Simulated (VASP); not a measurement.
A convergence study with VASP on Pd (fcc): one setting is varied, all else stays as given below, so the limit is that of these other settings. Each run relaxes cell and ions from the cell shown.

```
CELL_PARAMETERS angstrom
      0.00000     1.94500     1.94500
      1.94500     0.00000     1.94500
      1.94500     1.94500     0.00000
ATOMIC_POSITIONS crystal
  Pd 0.00000 0.00000 0.00000
```

All values below come from PBE GGA, VASP's PBE PAW potentials (set 64) (plane waves; VASP). The tightest run used: 550 eV cut-off, 21×21×21 Γ-centred mesh, first-order Methfessel-Paxton smearing of 0.10 eV, potentials Pd.

**Question.** The settings run are 2×2×2 mesh; 3×3×3 mesh; 4×4×4 mesh; 5×5×5 mesh; 6×6×6 mesh; 7×7×7 mesh; 8×8×8 mesh; 9×9×9 mesh; 10×10×10 mesh; 11×11×11 mesh; 12×12×12 mesh; 13×13×13 mesh; 15×15×15 mesh; 16×16×16 mesh; 17×17×17 mesh; 18×18×18 mesh; 19×19×19 mesh; 20×20×20 mesh; 21×21×21 mesh. From which on does the relaxed volume stay within 0.1 Å³/atom of the tightest run?

**Answer.** From 7×7×7 mesh on: it is off by 0.063 there and by no more than 0.1 in any finer run, while 6×6×6 mesh is off by 0.115.
```tsv
setting	relaxed volume (Å³/atom)	E (eV/atom)	irreducible k-points	difference judged (Å³/atom)
2×2×2 mesh	24.487	-3.1675	3	9.209
3×3×3 mesh	16.387	-4.4374	4	1.109
4×4×4 mesh	15.242	-5.3644	8	0.036
5×5×5 mesh	15.464	-5.0632	10	0.186
6×6×6 mesh	15.162	-5.2212	16	0.115
7×7×7 mesh	15.341	-5.2230	20	0.063
8×8×8 mesh	15.357	-5.1974	29	0.080
9×9×9 mesh	15.237	-5.2206	35	0.040
10×10×10 mesh	15.258	-5.2301	47	0.019
11×11×11 mesh	15.312	-5.2030	56	0.035
12×12×12 mesh	15.267	-5.2186	72	0.010
13×13×13 mesh	15.291	-5.2201	84	0.014
15×15×15 mesh	15.259	-5.2214	120	0.018
16×16×16 mesh	15.287	-5.2165	145	0.010
17×17×17 mesh	15.284	-5.2096	165	0.007
18×18×18 mesh	15.274	-5.2190	195	0.003
19×19×19 mesh	15.294	-5.2144	220	0.016
20×20×20 mesh	15.271	-5.2136	256	0.006
21×21×21 mesh	15.277	-5.2179	286	0.000
```

The compound is Pd in the fcc structure.
